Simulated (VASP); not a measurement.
A cell of BN (wurtzite) near equilibrium:

```yaml
crystal:
  lattice:
    - [1.27317, -2.20520, 0.00000]
    - [1.27317, 2.20520, 0.00000]
    - [0.00000, 0.00000, 4.21165]
  atoms:
    - { symbol: B, position: [0.66667, 0.33333, 0.50022] }
    - { symbol: B, position: [0.33333, 0.66667, 0.00022] }
    - { symbol: N, position: [0.66667, 0.33333, 0.87478] }
    - { symbol: N, position: [0.33333, 0.66667, 0.37478] }
```

These are r2SCAN meta-GGA, VASP's PBE PAW potentials (set 64) (plane waves; VASP) values and carry that method's errors.

| run | ΔE (meV/atom) | σxx | σyy | σzz | largest shear component, with its sign (GPa) |
|---|---|---|---|---|---|
| as it is | 0.0 | 0.16 | 0.16 | 0.16 | 0.00 |
| after one change | 1.5 | 0.12 | 0.12 | 0.15 | -5.26 |
Stress is in GPa, positive when the cell is compressed.

Which change was made?
A) shear strain γ_xz = +1.5 %
B) uniaxial strain of +3.0 % along z with the ions relaxed
C) uniaxial strain of +4.0 % along y
D) uniaxial strain of -1.5 % along x

A, shear strain γ_xz = +1.5 %

The compound is BN in the wurtzite structure, a metastable high-pressure form.
